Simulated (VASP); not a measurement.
The input asks for LDA (Ceperley-Alder, Perdew-Zunger) with D3 dispersion (Becke-Johnson damping), VASP's LDA PAW potentials (set 64) (plane waves; VASP).

Input for VASP

**INCAR**
```
SYSTEM = CdIn2O4
PREC = Accurate; ENCUT = 400; LREAL = Auto
LASPH = .TRUE.
EDIFF = 1E-6; NELM = 100; ALGO = Normal
LMAXMIX = 4
ISMEAR = 0; SIGMA = 0.02
IVDW = 12
ISIF = 2
LWAVE = .FALSE.; LCHARG = .FALSE.
```

### POSCAR
```
CdIn2O4
9.2174280
  0.0000000000   0.5000000000   0.5000000000
  0.5000000000   0.0000000000   0.5000000000
  0.5000000000   0.5000000000   0.0000000000
Cd In O
2 4 8
Cart
  0.2500000000   0.2500000000   0.2500000000
  0.0000000000   0.0000000000   0.0000000000
  0.6250000000   0.3750000000   0.3750000000
  0.3750000000   0.3750000000   0.6250000000
  0.3750000000   0.6250000000   0.3750000000
  0.6250000000   0.6250000000   0.6250000000
  0.8617500000   0.8617500000   0.8617500000
  0.3882500000   0.6117500000   0.6117500000
  0.6382500000   0.6382500000   0.8617500000
  0.6117500000   0.3882500000   0.6117500000
  0.8617500000   0.6382500000   0.6382500000
  0.3882500000   0.3882500000   0.3882500000
  0.6382500000   0.8617500000   0.6382500000
  0.6117500000   0.6117500000   0.3882500000
```

KPOINTS:
```
Regular mesh
0
Gamma
4 4 4
```

POTCAR, in this order: Cd In_d O (LDA.64 set). Program: vasp_std.

The run wrote:

stdout:
```
 POSCAR found type information on POSCAR CdInO
 POSCAR found :  3 types and      14 ions
 Reading from existing POTCAR
 Reading from existing POTCAR

 -----------------------------------------------------------------------------
|                                                                             |
|     EEEEEEE  RRRRRR   RRRRRR   OOOOOOO  RRRRRR      ###     ###     ###     |
|     E        R     R  R     R  O     O  R     R     ###     ###     ###     |
|     E        R     R  R     R  O     O  R     R     ###     ###     ###     |
|     EEEEE    RRRRRR   RRRRRR   O     O  RRRRRR       #       #       #      |
|     E        R   R    R   R    O     O  R   R                               |
|     E        R    R   R    R   O     O  R    R      ###     ###     ###     |
|     EEEEEEE  R     R  R     R  OOOOOOO  R     R     ###     ###     ###     |
|                                                                             |
|     Unsupported xc functional, please specify VDW_S6, VDW_S8, VDW_A1        |
|     and VDW_A2 in the INCAR file.                                           |
|                                                                             |
|       ---->  I REFUSE TO CONTINUE WITH THIS SICK JOB ... BYE!!! <----       |
|                                                                             |
 -----------------------------------------------------------------------------
```

VASP stops with an error: Unsupported xc functional, please specify VDW_S6, VDW_S8, VDW_A1 and VDW_A2 in the INCAR file. ----> I REFUSE TO CONTINUE WITH THIS SICK JOB ... BYE!!! <----

The structure comes from a computed database's CdIn2O4 entry; how it stands against other phases isn't given here. The cell was not relaxed at this level. The run is one of a series of settings (IVDW = 12 against the base run), some of them coarse on purpose.
